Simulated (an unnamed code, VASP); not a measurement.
# Cross-check of TiTe2 between VASP and the unnamed code, part 3 of 3

One calculation is typed for both programs; each brings its own data sets. How far apart do they land? The cell is taken from a series of runs on this material, whose earlier steps may have relaxed, scaled, displaced or heated it; both programs get it as it stands.

VASP 6.6.1 and the unnamed code.

So far: Set-up; the unnamed code: zone-centre phonons, PBE, pair 1; VASP: zone-centre phonons, PBE, pair 1; Differences.

## (5) the unnamed code: zone-centre phonons, PBE, pair 2

Level of this step: the unnamed code beside VASP: Kohn-Sham DFT, plane waves, PBE (unnamed code).

Second derivatives magnify differences that forces hide, and they need a tight electronic threshold.

The cell is taken from a series of runs on this material, whose earlier steps may have relaxed, scaled, displaced or heated it; both programs get it as it stands.

The input, input.yaml:

```yaml
crystal:
  lattice:
    - [3.8666075414, 0.0, 0.0]
    - [-1.9333037707, 3.3485803573, 0.0]
    - [0.0, 0.0, 30.424]
  atoms:
    - { symbol: Ti, position: [0.0, 0.0, 0.328687878] }
    - { symbol: Te, position: [0.3333333333, 0.6666666667, 0.384295129] }
    - { symbol: Te, position: [0.6666666667, 0.3333333333, 0.273080627] }
  periodic: [true, true, false]
kpoints:
  mp_grid: { grid: [12, 12, 1] }
hamiltonian:
  xc: pbe
  pseudopotentials: { kind: paw, paw: { folder: soft_1 } }
scf:
  occupations: { method: methfessel_paxton, width: 0.2 }
output:
  eigenvalues: true
phonons:
  method: dfpt
```

Run with:

```sh
$ dft run input.yaml --threads 8 --pin off --max-ram 16384MiB --backend cpu --events-out ev --progress --plain --runs-dir out
```

Numbers of over 12 decimals in the logs are rounded to 6 here.

Output:

```text
[...]
Crystal: 3 atoms, lattice volume = 393.919 Å³
Basis set: ecut = 420 eV, 7745 PW (Γ), exchange–correlation on 54×54×432 points (8 copies of the dense FFT grid, shifted against one another)
Bands: 27, of which v1, the nominal top of the filled ones, is band 22 counted from 1 (21 counted from 0)
Symmetry: 12 space group operations
[...]
k-point 2: bands = [... 18 lower, -6.5934, -6.1808, -5.6533, -5.2681, -4.6087, -3.7900, -3.7355, -2.7467, ... 1 higher]
  k-point 42: bands = [... 18 lower, -7.5610, -7.1193, -7.0843, -6.4386, -4.1979, -3.8873, -3.8267, -3.0059, ... 1 higher]
[...]
ASR residual: 1.394e-4 → 0.000e0 eV/Å²; symmetrization residual: 8.812e-5 eV/Å²
[...]
ASR residual per site (eV/Å²): 1.16e-4 1.39e-4 1.29e-4
  Γ frequencies (cm⁻¹): 0.00 0.00 0.00 92.52 92.52 129.53 135.50 135.50 241.52
[...]
[key lines of the parts left out:]
SCF converged after 11 iterations
Free energy (F): -16461.814336 eV
Fermi energy:    -4.940100 eV
```

Elapsed: 20 s, on 8 threads of AMD EPYC 9B45 (Zen 5), shared host; peak memory 2.1 GiB.

## (6) VASP: zone-centre phonons, PBE, pair 2

The same cell, functional, mesh and smearing now go to VASP, with its own data sets.

The input, INCAR:

```
SYSTEM = TiTe2
PREC = Accurate
ENCUT = 500
EDIFF = 1E-08
NELM = 120
ISMEAR = 1
SIGMA = 0.2
LREAL = .FALSE.
ALGO = Normal
GGA = PE
NBANDS = 18
LASPH = .TRUE.
LORBIT = 11
LWAVE = .FALSE.
LCHARG = .FALSE.
ISIF = 2
IBRION = 8
GGA_COMPAT = .FALSE.
NELMDL = -8
KPAR = 2
```

The input, POSCAR:

```
TiTe2
1.0
    3.8666075414      0.0000000000      0.0000000000
   -1.9333037707      3.3485803573      0.0000000000
    0.0000000000      0.0000000000     30.4240000000
Ti Te
1 2
Direct
    0.0000000000      0.0000000000      0.3286878780
    0.3333333333      0.6666666667      0.3842951290
    0.6666666667      0.3333333333      0.2730806270
```

The input, KPOINTS:

```
Automatic mesh
0
Gamma
12 12 1
0 0 0
```

PAW data sets: Ti_sv and Te (PBE family, release 64).

Run with:

```sh
$ mpirun -np 2 vasp_std
```

Output:

```text
[... set-up lines as in an earlier step ...]
 entering main loop
       N       E                     dE             d eps       ncg     rms          rms(c)
DAV:   1     0.148719364083E+03    0.14872E+03   -0.98181E+03   852   0.932E+02
DAV:   2     0.148069361261E+01   -0.14724E+03   -0.14473E+03   920   0.218E+02
DAV:   3    -0.175854984548E+02   -0.19066E+02   -0.18956E+02  1256   0.714E+01
DAV:   4    -0.186850702216E+02   -0.10996E+01   -0.10948E+01   956   0.167E+01
[...]
DAV:  31    -0.161499804619E+02   -0.59974E-07   -0.10678E-10   558   0.184E-04    0.629E-05
DAV:  32    -0.161499804727E+02   -0.10851E-07    0.74568E-10   442   0.581E-05    0.440E-05
DAV:  33    -0.161499804794E+02   -0.66411E-08    0.74631E-10   430   0.546E-05
   1 F= -.16149980E+02 E0= -.16151085E+02  d E =0.331389E-02
 Linear response reoptimize wavefunctions to high precision
DAV:   1    -0.161499804808E+02   -0.14306E-08    0.80913E-10   470   0.318E-05
DAV:   2    -0.161499804809E+02   -0.90949E-10    0.80977E-10   432   0.119E-05
 Linear response DOF=           4
 Linear response progress:
[...]
RMM:  14    -0.426480466883E-01   -0.11594E-07    0.89134E-08  6990   0.989E-05    0.354E-06
RMM:  15    -0.426480560414E-01   -0.93531E-08   -0.10133E-07  7180   0.615E-05    0.124E-06
RMM:  16    -0.426480589060E-01   -0.28645E-08   -0.63287E-09  7037   0.414E-05    0.139E-06
 first order change of Fermi-energy   0.36804E-03
 force on displaced ion       2 direction 1 :  -2.697  -0.000   0.001
 Linear response progress:
  Degree of freedom:   4/  4
       N       E                     dE             d eps       ncg     rms          rms(c)
RMM:   1    -0.797075966629E-01   -0.79708E-01    0.34310E-02  1615   0.116E+00
RMM:   2    -0.781360800031E-01    0.15715E-02   -0.47061E-03  1463   0.346E-01    0.108E-01
RMM:   3    -0.783388644135E-01   -0.20278E-03   -0.84264E-04  1321   0.205E-01    0.115E-01
RMM:   4    -0.782266825108E-01    0.11218E-03   -0.38150E-04  1325   0.154E-01    0.465E-02
[...]
RMM:  16    -0.782909662048E-01   -0.84748E-07   -0.91246E-08  1585   0.107E-04    0.401E-05
RMM:  17    -0.782910201096E-01   -0.53905E-07   -0.49985E-08  1592   0.939E-05    0.130E-05
RMM:  18    -0.782910246406E-01   -0.45311E-08    0.12964E-08  1688   0.561E-05    0.128E-05
 first order change of Fermi-energy   0.10221E+00
 force on displaced ion       2 direction 3 :  -0.000  -0.000  -6.091
 Linear response finished
```

Parts of OUTCAR (step 6):

```text
  Total       -1.2201482     -1.2201482      0.0146705      0.0000000      0.0000000      0.0000000
  in kB       -4.9626774     -4.9626774      0.0596690      0.0000000      0.0000000      0.0000000
  external PRESSURE =      -3.2885619 kB  Pullay stress =       0.0000000 kB

 POSITION                                       TOTAL-FORCE (eV/Angst)
 -----------------------------------------------------------------------------------
      0.00000      0.00000     10.00000        -0.000000     -0.000000     -0.000000
     -0.00000      2.23239     11.69180         0.000000      0.000000      0.007860
      1.93330      1.11619      8.30820        -0.000000     -0.000000     -0.007860
 -----------------------------------------------------------------------------------
    total drift:                                0.000000      0.000000      0.000020

[... 2 further parts left out ...]
```

## (7) Comparison

What differs besides the data sets and the points named for the pairs above, as far as they apply: the data sets hold 44 valence electrons in the unnamed code (on its PAW soft_1 files) and 24 in VASP. Total energies have different zeros and are not compared.

The two programs side by side:

```
                  quantity  unnamed  VASP  difference
optical mode 1 to 2 (cm⁻¹)    92.5   92.6     -0.13 %
     optical mode 3 (cm⁻¹)   129.5  129.4     +0.14 %
optical mode 4 to 5 (cm⁻¹)   135.5  137.0     -1.11 %
     optical mode 6 (cm⁻¹)   241.5  241.1     +0.18 %
```

Modes are paired by rising frequency, not by their patterns, so a pair may set unlike modes beside each other; they are those without the splitting of longitudinal modes. Where the cell holds vacuum, a pressure given here is an average over it and none of the material.

## (8) What came out

```yaml
r_m_s_difference_of_the_optical_zone_centre_modes_each_program_s_sorted_by_frequency_zone_centre_phonons_pbe_pair_1: 0.77 cm⁻¹
difference_in_optical_mode_5_zone_centre_phonons_pbe_pair_1: -1.3 %
r_m_s_difference_of_the_optical_zone_centre_modes_each_program_s_sorted_by_frequency_zone_centre_phonons_pbe_pair_2: 0.90 cm⁻¹
difference_in_optical_mode_4_to_5_zone_centre_phonons_pbe_pair_2: -1.1 %
```

The r.m.s. difference of the optical zone-centre modes, each program's sorted by frequency is 0.77 cm⁻¹ (zone-centre phonons, PBE, pair 1). The data sets hold unlike numbers of valence electrons (44 in the unnamed code and 24 in VASP), so part of the differences may come from the potentials. Among the rows given in per cent, the largest difference of the zone-centre phonons, PBE, pair 1 pair is in optical mode 5, -1.3 %. Among the rows given in per cent, the largest difference of the zone-centre phonons, PBE, pair 2 pair is in optical mode 4 to 5, -1.1 %. Such differences can come from data sets, numerical settings and the points named under the comparisons, not from the functional's error against experiment.

[Lines on the potential files, build, host, timing and source positions are cut from VASP's logs without a mark.]

[Logs are printed without paths, hosts, clocks, repeated set-up lines and the standing remarks that a program may print on its own settings, such as how far it seeks lower states.]

[Hosts, paths, dates, database ids (printed as entryN), source tags and the programs' standing remarks are cut or masked in the printed files.]

[VASP runs that did not converge can be left out without a line of their own.]
